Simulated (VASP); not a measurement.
Wanted: the native input for a VASP 6.6.1 run.

```yaml
Task: single point
Functional: PBE
Dispersion: D3(BJ)
Potentials_or_basis: VASP PAW PBE potentials, release 64 (Ta_pv, O)
Cutoff: 520 eV
k_mesh: 9 × 9 × 1
Occupations: gaussian, width 0.1 eV
Spin: no spin polarisation
Dipole_correction: yes
Further_INCAR_settings: ALGO = Normal; EDIFF = 1e-06; NBANDS = 18
```

The structure of TaO2 lies in POSCAR:

```
TaO2
1.0
    2.9658439038      0.0000000000      0.0000000000
   -1.4829219519      2.5684961644      0.0000000000
    0.0000000000      0.0000000000     32.0000000000
Ta O
1 2
Direct
    0.0000000000      0.0000000000      0.5000000000
    0.3333333333      0.6666666667      0.5369894754
    0.3333333333      0.6666666667      0.4630105246
```

The cell was built by a generator and needn't be a form met in nature.

One way to write it, as run:

INCAR

```
SYSTEM = TaO2
ALGO = Normal
DIPOL = 0.5 0.5 0.500
EDIFF = 1E-6
ENCUT = 520
GGA = PE
IDIPOL = 3
ISIF = 2
ISMEAR = 0
IVDW = 12
LASPH = .True.
LCHARG = .False.
LDIPOL = .True.
LREAL = .False.
LWAVE = .False.
NBANDS = 18
NELM = 100
PREC = Accurate
SIGMA = 0.1
```

KPOINTS

```
k-points
0
Gamma
  9 9 1
  0 0 0
```

Potentials or basis: VASP PAW PBE potentials, release 64 (Ta_pv, O).

Run with:

```bash
$ cat potpaw_PBE.64/Ta_pv/POTCAR potpaw_PBE.64/O/POTCAR > POTCAR
$ mpirun -np 1 vasp_std > vasp.out
```

Results of the run:

The largest force is 0.087 eV/Å, the band gap on the k mesh is none (metal or under the smearing width) and the dispersion energy per atom is -0.142 eV.

Caveat: an odd number of electrons without spin polarisation forces a metal; a magnetic or distorted state may lie lower.

It took 67 s on 1 thread of Intel(R) Xeon(R) Platinum 8259CL CPU @ 2.50GHz (Skylake/Cascade Lake), on a shared host, peak memory 0.39 GiB.
